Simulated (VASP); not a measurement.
Given:

```
AgF
1.0
    0.00000     2.36082     2.36082
    2.36082     0.00000     2.36082
    2.36082     2.36082     0.00000
Ag F
1 1
Direct
  0.00000   0.00000   0.00000
  0.50000   0.50000   0.50000
```

Computed with PBEsol GGA, VASP's PBE PAW potentials (set 64) (plane waves; VASP). Numerical set-up: 620 eV cut-off, 13×13×13 Γ-centred mesh, first-order Methfessel-Paxton smearing of 0.10 eV, potentials Ag F.

Energy and stress use the plane-wave basis of the starting cell.

Task: The ions, cell shape and volume at an external pressure of 20.0 GPa are relaxed. Which structure does the run end with?

Result: 
```
AgF
1.0
    0.00000     2.30920     2.30920
    2.30920     0.00000     2.30920
    2.30920     2.30920     0.00000
Ag F
1 1
Cartesian
  0.00000   0.00000   0.00000
  2.30920   2.30920   2.30920
```
Space group Fm-3m (225), at a tolerance of 0.03 Å.

Task: How do energy and volume change from the first to the last step?

Result: The energy (σ→0) changes by +77.3 meV/atom and the volume by -6.4 %, in 3 ionic steps.

The structure was generated: AgF was put into the rock salt type (Fm-3m), which need not be its known phase. This run relaxes it under an external pressure of 20 GPa. Symmetry was kept, so distortions that lower it aren't found.
